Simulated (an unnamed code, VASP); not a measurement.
## One calculation of BPF2, two programs

POSCAR

```
BPF2
1.0
    3.2795672640      0.0000000000      0.0000000000
   -1.6397836320      2.8401885641      0.0000000000
    0.0000000000      0.0000000000     32.0000000000
B P F
1 1 2
Direct
    0.3333333333      0.6666666667      0.5097201517
    0.6666666667      0.3333333333      0.4901146376
    0.3333333333      0.6666666667      0.5530264581
    0.6666666667      0.3333333333      0.4399512526
```

File INCAR.step1:

```
SYSTEM = BPF2
ALGO = Normal ; DIPOL = 0.5 0.5 0.498
EDIFF = 1E-5 ; ENCUT = 520
GGA = PE ; IDIPOL = 3
ISIF = 2 ; ISMEAR = 0
LASPH = .True. ; LCHARG = .False.
LDIPOL = .True. ; LREAL = .False.
LWAVE = .True. ; NBANDS = 19
NELM = 100 ; PREC = Accurate
SIGMA = 0.02
```

The input INCAR.step2:

```
SYSTEM = BPF2
ALGO = Normal ; DIPOL = 0.5 0.5 0.498
EDIFF = 1E-6 ; ENCUT = 520
GGA = PE ; HFSCREEN = 0.2079
IDIPOL = 3 ; ISIF = 2
ISMEAR = 0 ; ISTART = 1
IVDW = 12 ; LASPH = .True.
LCHARG = .False. ; LDIPOL = .True.
LHFCALC = .True. ; LREAL = .False.
LWAVE = .False. ; NBANDS = 19
NELM = 100 ; PREC = Accurate
PRECFOCK = Normal ; SIGMA = 0.02
VDW_A1 = 0.383 ; VDW_A2 = 5.685
VDW_S6 = 1.0 ; VDW_S8 = 2.31
```

Contents of KPOINTS:

```
k-points
0
Gamma
  9 9 1
  0 0 0
```

Input for the unnamed code:

```yaml
crystal:
  lattice:
    - [3.279567264, 0.0, 0.0]
    - [-1.639783632, 2.8401885641, 0.0]
    - [0.0, 0.0, 32.0]
  atoms:
    - { symbol: B, position: [0.3333333333, 0.6666666667, 0.5097201517] }
    - { symbol: P, position: [0.6666666667, 0.3333333333, 0.4901146376] }
    - { symbol: F, position: [0.3333333333, 0.6666666667, 0.5530264581] }
    - { symbol: F, position: [0.6666666667, 0.3333333333, 0.4399512526] }
  periodic: [true, true, false]
basis:
  ecutwfc: 420
kpoints:
  mp_grid: { grid: [9, 9, 1] }
  band_path:
    path:
      - [0, 0, 0]
      - [0.5, 0, 0]
      - [0.333333333333, 0.333333333333, 0]
      - [0, 0, 0]
    npoints: 3
hamiltonian:
  xc: hse06
  dispersion: d3bj
scf:
  occupations: { method: gaussian, width: 0.02 }
output:
  forces: true
  stress: true
  eigenvalues: true
  populations: true
```

Alike in both runs: task single point; functional HSE06; dispersion D3(BJ); k mesh 9 × 9 × 1; occupations gaussian, width 0.02 eV; no spin polarisation.

|  | VASP | unnamed code |
| --- | --- | --- |
| version | VASP 6.6.1 | unnamed code |
| potentials or method | VASP PAW PBE potentials, release 64 (B, P, F) | scalar-relativistic, plane waves, PAW |
| plane-wave cutoff (eV) | 520 | 420 |
| valence electrons in the cell | 22 | 22 |

```csv
,VASP,unnamed code,unnamed code less VASP
gap on the k mesh at the Fermi level (eV),2.05,2.06,+0.012
least direct gap on the mesh (eV),2.05,2.06,+0.012
rms of the force components (eV/Å),0.274,0.351,+0.0771
dispersion energy (meV/atom),-90.7,-90.7,+0.01
```

Atom by atom the forces differ by 0.116 eV/Å (rms over components). With one functional, cell and mesh, what is left measures potentials, basis and numerics. The unnamed code warned: «stress_exchange_threshold_loose».

Caveats: the PAW data sets were made with another functional, which shifts forces and pressure a little (VASP).
